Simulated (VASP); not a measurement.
Consider the following.

```
Zn
1.0
    1.31677    -2.28072     0.00000
    1.31677     2.28072     0.00000
    0.00000     0.00000     4.63388
Zn
2
Direct
  0.33333   0.66667   0.25000
  0.66667   0.33333   0.75000
```

Computed with LDA (Ceperley-Alder, Perdew-Zunger), VASP's LDA PAW potentials (set 64) (plane waves; VASP 6.6.1). Settings: 520 eV cut-off, 16×16×8 Γ-centred mesh, first-order Methfessel-Paxton smearing of 0.10 eV, potentials Zn.

The ions and cell shape at fixed volume are relaxed. Predict the relaxed structure.

```
Zn
1.0
    1.29536    -2.24362     0.00000
    1.29536     2.24362     0.00000
    0.00000     0.00000     4.78838
Zn
2
Direct
  0.33333   0.66667   0.25000
  0.66667   0.33333   0.75000
```
Space group P6_3/mmc (194), at a tolerance of 0.03 Å.

How much energy does the relaxation gain?

The energy (σ→0) changes by -8.6 meV/atom, in 5 ionic steps.

The compound is Zn in the hcp structure. This cell is one point of a volume scan, at 1.03 of the reference volume. Symmetry was kept, so distortions that lower it aren't found.
